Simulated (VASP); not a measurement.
## CsPbBr3: phonons from a supercell

Aim: the phonon dispersion and thermal properties of CsPbBr3. The start is a cell from a database of measured crystal structures.

Main program and level: VASP 6.6.1; LDA; plane waves and PAW (Pb, Cs_sv, Br).

**1. Starting point**

It takes space group Pm-3m (No. 221, cubic). Conventional cell: a = 5.870 Å, b = 5.870 Å, c = 5.870 Å, α = 90.00°, β = 90.00°, γ = 90.00°. Nearest to Pb lie 6 Br at 2.94 Å. Nearest to Cs lie 12 Br at 4.15 Å. Br has 2 Pb at 2.94 Å and 4 Cs at 4.15 Å nearest. Farther neighbours and most contacts between anions are not listed.

**2. Relax the host**

Cell and atoms are relaxed first, so that later runs start from this functional's own cell.

The input, INCAR:

```
SYSTEM = CsPbBr3
PREC = Accurate
ENCUT = 350
EDIFF = 1E-06
NELM = 120
ISMEAR = 0
SIGMA = 0.05
LREAL = .FALSE.
ALGO = Normal
GGA = CA
NBANDS = 23
LORBIT = 11
LWAVE = .FALSE.
LCHARG = .FALSE.
KPAR = 2
NCORE = 2
LASPH = .TRUE.
IBRION = 2
NSW = 40
ISIF = 3
EDIFFG = -0.02
POTIM = 0.4
```

The input, POSCAR:

```
CsPbBr3
1.0
    5.8700000000      0.0000000000      0.0000000000
    0.0000000000      5.8700000000      0.0000000000
    0.0000000000      0.0000000000      5.8700000000
Pb Cs Br
1 1 3
Direct
    0.5000000000      0.5000000000      0.5000000000
    0.0000000000      0.0000000000      0.0000000000
    0.5000000000      0.5000000000      0.0000000000
    0.5000000000      0.0000000000      0.5000000000
    0.0000000000      0.5000000000      0.5000000000
```

The input, KPOINTS:

```
Automatic mesh
0
Gamma
3 3 3
0 0 0
```

Potentials, in the order of the species: Pb, Cs_sv and Br (LDA family, release 64).

The run is started by

```bash
$ mpirun -np 4 vasp_std
```

Log:

```text
[banner, memory and clock lines left out]
running    4 mpi-ranks, on    1 nodes
 distrk:  each k-point on    2 cores,    2 groups
 distr:  one band on    2 cores,    1 groups

 POSCAR found type information on POSCAR PbCsBr
 POSCAR found :  3 types and       5 ions
 LDA part: xc-table for (Slater(with rela. corr.)+CA(PZ))
 , standard interpolation
 POSCAR, INCAR and KPOINTS ok, starting setup
 FFT: planning ... GRIDC
 FFT: planning ... GRID_SOFT
 FFT: planning ... GRID
 WAVECAR not read
 entering main loop
       N       E                     dE             d eps       ncg     rms          rms(c)
DAV:   1     0.192621635973E+03    0.19262E+03   -0.10606E+04   184   0.888E+02
DAV:   2     0.105716831316E+01   -0.19156E+03   -0.18480E+03   236   0.180E+02
DAV:   3    -0.182714075703E+02   -0.19329E+02   -0.19253E+02   240   0.655E+01
DAV:   4    -0.185399294794E+02   -0.26852E+00   -0.26844E+00   212   0.935E+00
DAV:   5    -0.185439813064E+02   -0.40518E-02   -0.40508E-02   240   0.111E+00    0.105E+01
DAV:   6    -0.180809648653E+02    0.46302E+00   -0.80628E-01   212   0.334E+00    0.614E+00
DAV:   7    -0.180222864474E+02    0.58678E-01   -0.39695E-01   219   0.230E+00    0.238E+00
DAV:   8    -0.180174347696E+02    0.48517E-02   -0.31038E-02   219   0.743E-01    0.124E+00
DAV:   9    -0.180165790573E+02    0.85571E-03   -0.46147E-03   219   0.278E-01    0.472E-01
DAV:  10    -0.180166021433E+02   -0.23086E-04   -0.28798E-04   219   0.930E-02    0.704E-02
DAV:  11    -0.180166019405E+02    0.20281E-06   -0.88733E-05   233   0.419E-02    0.382E-02
DAV:  12    -0.180165978945E+02    0.40460E-05   -0.26919E-05   226   0.215E-02    0.145E-02
DAV:  13    -0.180165978854E+02    0.90326E-08   -0.10711E-06   162   0.554E-03
   1 F= -.18016598E+02 E0= -.18016598E+02  d E =-.180166E+02
 curvature:   0.00 expect dE= 0.000E+00 dE for cont linesearch  0.000E+00
 trial: gam= 0.00000 g(F)=  0.000E+00 g(S)=  0.898E-01 ort = 0.000E+00 (trialstep = 0.100E+01)
 search vector abs. value=  0.898E-01
 bond charge predicted
       N       E                     dE             d eps       ncg     rms          rms(c)
DAV:   1    -0.184812759981E+02   -0.46468E+00   -0.76357E+00   205   0.130E+01    0.384E+00
DAV:   2    -0.181375179976E+02    0.34376E+00   -0.65993E-01   191   0.351E+00    0.115E+00
DAV:   3    -0.180844061541E+02    0.53112E-01   -0.18743E-01   191   0.180E+00    0.575E-01
DAV:   4    -0.180800653357E+02    0.43408E-02   -0.44246E-03   227   0.337E-01    0.418E-01
DAV:   5    -0.180784839823E+02    0.15814E-02   -0.42894E-03   205   0.278E-01    0.231E-01
DAV:   6    -0.180785063844E+02   -0.22402E-04   -0.25751E-04   212   0.607E-02    0.226E-01
DAV:   7    -0.180785240225E+02   -0.17638E-04   -0.59124E-05   219   0.305E-02    0.167E-01
DAV:   8    -0.180785374306E+02   -0.13408E-04   -0.90837E-05   219   0.433E-02    0.115E-01
DAV:   9    -0.180785143344E+02    0.23096E-04   -0.17322E-05   191   0.165E-02    0.683E-02
DAV:  10    -0.180785016848E+02    0.12650E-04   -0.22054E-05   205   0.176E-02    0.198E-02
DAV:  11    -0.180785013829E+02    0.30188E-06   -0.43013E-07   134   0.320E-03
   2 F= -.18078501E+02 E0= -.18078501E+02  d E =-.619035E-01
 trial-energy change:   -0.061903  1 .order   -0.060444   -0.089780   -0.031108
 step:   1.4366(harm=  1.5302)  dis= 0.00000  next Energy=   -18.085413 (dE=-0.688E-01)
 bond charge predicted
       N       E                     dE             d eps       ncg     rms          rms(c)
DAV:   1    -0.181638492517E+02   -0.85348E-01   -0.14690E+00   205   0.566E+00    0.170E+00
DAV:   2    -0.180979346886E+02    0.65915E-01   -0.12645E-01   198   0.154E+00    0.505E-01
DAV:   3    -0.180875471830E+02    0.10388E-01   -0.36273E-02   191   0.794E-01    0.276E-01
DAV:   4    -0.180867576525E+02    0.78953E-03   -0.80773E-04   227   0.145E-01    0.205E-01
DAV:   5    -0.180864376505E+02    0.32000E-03   -0.83182E-04   205   0.123E-01    0.103E-01
DAV:   6    -0.180864423318E+02   -0.46813E-05   -0.53608E-05   205   0.279E-02    0.999E-02
DAV:   7    -0.180864460857E+02   -0.37540E-05   -0.13850E-05   219   0.151E-02    0.685E-02
DAV:   8    -0.180864456423E+02    0.44347E-06   -0.13709E-05   219   0.172E-02    0.410E-02
DAV:   9    -0.180864428506E+02    0.27916E-05   -0.21923E-06   153   0.594E-03    0.242E-02
DAV:  10    -0.180864411223E+02    0.17283E-05   -0.39682E-06   198   0.760E-03    0.556E-03
DAV:  11    -0.180864411620E+02   -0.39654E-07   -0.73802E-08    92   0.142E-03
   3 F= -.18086441E+02 E0= -.18086441E+02  d E =-.698433E-01
 curvature:  -0.74 expect dE=-0.970E-04 dE for cont linesearch -0.970E-04
 trial: gam=-0.03672 g(F)=  0.180E-65 g(S)=  0.131E-03 ort = 0.343E-02 (trialstep = 0.109E+01)
 search vector abs. value=  0.191E-06
 reached required accuracy - stopping structural energy minimisation
```

Elapsed: 11 s, on 4 MPI ranks of AMD EPYC 7R43, shared host; peak memory 0.57 GiB; 42 s of CPU time.

The logs omit lines about the potential files and the build; timing stands in the text.

From OUTCAR (step 2):

```text
ion  position               nearest neighbor table
   1  0.500  0.500  0.500-   3 2.94   4 2.94   5 2.94   3 2.94   4 2.94   5 2.94
   2  0.000  0.000  0.000-
   3  0.500  0.500  0.000-   1 2.94   1 2.94
   4  0.500  0.000  0.500-   1 2.94   1 2.94
   5  0.000  0.500  0.500-   1 2.94   1 2.94

  LATTYP: Found a simple cubic cell.
 ALAT       =     5.8700000000

 Subroutine GETGRP returns: Found 48 space group operations
 (whereof 48 operations were pure point group operations)

The static configuration has the point symmetry O_h .

 Found      4 irreducible k-points:

   k-points           NKPTS =      4   k-points in BZ     NKDIM =      4   number of bands    NBANDS=     23

   dimension x,y,z NGX =    36 NGY =   36 NGZ =   36
   dimension x,y,z NGXF=    72 NGYF=   72 NGZF=   72

   ENCUT  =  350.0 eV  25.72 Ry    5.07 a.u.   8.95  8.95  8.95*2*pi/ulx,y,z

   NELECT =      34.0000    total number of electrons

 k-points in reciprocal lattice and weights: Automatic mesh
   0.00000000  0.00000000  0.00000000       0.037
   0.33333333  0.00000000  0.00000000       0.222
   0.33333333  0.33333333  0.00000000       0.444
   0.33333333  0.33333333  0.33333333       0.296

 average (electrostatic) potential at core
       1 -46.2096       2 -48.6769       3 -70.0955       4 -70.0955       5 -70.0955

 E-fermi :   0.3342

 k-point     1 :       0.0000    0.0000    0.0000
  band No.  band energies     occupation
    ...
     13      -1.0565      2.00000
     14      -1.0565      2.00000
     15      -0.9010      2.00000
     16      -0.9010      2.00000
     17      -0.9010      2.00000
     18       3.9193      0.00000
     19       4.9712      0.00000
     20       4.9712      0.00000
     21       5.8144      0.00000
     22       5.8144      0.00000
    ...

 k-point     2 :       0.3333    0.0000    0.0000
  band No.  band energies     occupation
    ...
     13      -1.1771      2.00000
     14      -1.1771      2.00000
     15      -1.0131      2.00000
     16      -1.0131      2.00000
     17      -0.6271      2.00000
     18       4.8611      0.00000
     19       5.0412      0.00000
     20       5.6593      0.00000
     21       5.7856      0.00000
     22       6.1843      0.00000
    ...

 k-point     3 :       0.3333    0.3333    0.0000
  band No.  band energies     occupation
    ...
     13      -1.2653      2.00000
     14      -1.1982      2.00000
     15      -1.0570      2.00000
     16      -0.6678      2.00000
     17      -0.2023      2.00000
     18       4.4289      0.00000
     19       4.5447      0.00000
     20       5.7121      0.00000
     21       6.1895      0.00000
     22       6.3585      0.00000
    ...

  Total       -0.0751737     -0.0751737     -0.0751737      0.0000000     -0.0000000      0.0000000
  in kB       -0.6362450     -0.6362450     -0.6362450      0.0000000     -0.0000000      0.0000000
  external PRESSURE =      -0.6362450 kB  Pullay stress =       0.0000000 kB

  energy-cutoff  :      350.00
  volume of cell :      189.30
      direct lattice vectors                 reciprocal lattice vectors
     5.741834688 -0.000000000 -0.000000000     0.174160361  0.000000000 -0.000000000
    -0.000000000  5.741834688 -0.000000000     0.000000000  0.174160361 -0.000000000
     0.000000000  0.000000000  5.741834688     0.000000000  0.000000000  0.174160361

 POSITION                                       TOTAL-FORCE (eV/Angst)
 -----------------------------------------------------------------------------------
      2.87092      2.87092      2.87092         0.000000     -0.000000      0.000000
      0.00000      0.00000      0.00000         0.000000      0.000000      0.000000
      2.87092      2.87092     -0.00000         0.000000     -0.000000      0.000000
      2.87092     -0.00000      2.87092         0.000000      0.000000      0.000000
     -0.00000      2.87092      2.87092        -0.000000      0.000000      0.000000
 -----------------------------------------------------------------------------------
    total drift:                                0.000000      0.000000      0.000000

  FREE ENERGIE OF THE ION-ELECTRON SYSTEM (eV)
  ---------------------------------------------------
  free  energy   TOTEN  =       -18.0864411620 eV

  energy  without entropy=      -18.0864411620  energy(sigma->0) =      -18.08644116

 reached required accuracy - stopping structural energy minimisation

 total charge
# of ion       s       p       d       tot
------------------------------------------
    1        1.818   1.090   0.162   3.070
    2        1.835   4.684   0.015   6.535
    3        1.617   3.233   0.011   4.860
    4        1.617   3.233   0.011   4.860
    5        1.617   3.233   0.011   4.860
--------------------------------------------------
tot          8.503  15.473   0.210  24.187

[... 1 further part left out ...]
```

The gap is read on the k-mesh alone, so it is an upper bound where the band edges lie off the mesh. The data set Pb keeps the semicore shell frozen, which is cheaper and a little less accurate. The run keeps the 48 symmetry operations of its start, so it cannot find a distortion of lower symmetry.

Step by step:

| step | energy less that of the first step (eV) | largest force (eV/Å) | pressure (GPa) | volume (Å³) |
| --- | --- | --- | --- | --- |
| 1 | 0.0000 | 0.0000 | -1.56 | 202.26 |
| 2 | -0.0619 | 0.0000 | -0.57 | 193.18 |
| 3 | -0.0698 | 0.0000 | -0.06 | 189.30 |

```
conventional cell, symmetrised  before  after  change
                         a (Å)   5.870  5.742  -2.2 %
                         b (Å)   5.870  5.742  -2.2 %
                         c (Å)   5.870  5.742  -2.2 %
              volume (Å³/atom)   40.45  37.86  -6.4 %
```

The relaxed structure:

```
Pb Cs Br
1.0
     5.74183    0.00000    0.00000
     0.00000    5.74183    0.00000
     0.00000    0.00000    5.74183
Pb Cs Br
1 1 3
Direct
  0.50000 0.50000 0.50000
  0.00000 0.00000 0.00000
  0.50000 0.50000 0.00000
  0.50000 0.00000 0.50000
  0.00000 0.50000 0.50000
```

A gap read on the k-mesh alone can miss the band edges.

This step gave:

```
electronic cycles                               : 35
electrons                                       : 34
free energy (TOTEN)                             : -18.09 eV
Fermi energy                                    : 0.3342 eV
pressure                                        : -0.06362 GPa
labelled metallic, from the levels on this mesh : no
gap on the k-mesh                               : 3.847 eV
least direct gap on the k-mesh                  : 3.905 eV
```

The run ended after 3 ionic steps, 0.070 eV below its first step, once forces and stress met EDIFFG = -0.02.

(Continued in part 2 of 6.)

[Lines on the potential files, build, host, timing and source positions are cut from VASP's logs without a mark.]

[Logs are printed without paths, hosts, clocks, repeated set-up lines and the standing remarks that a program may print on its own settings, such as how far it seeks lower states.]

[Hosts, paths, dates, database ids (printed as entryN), source tags and the programs' standing remarks are cut or masked in the printed files.]

[Runs that stopped without an error message from VASP are left out.]
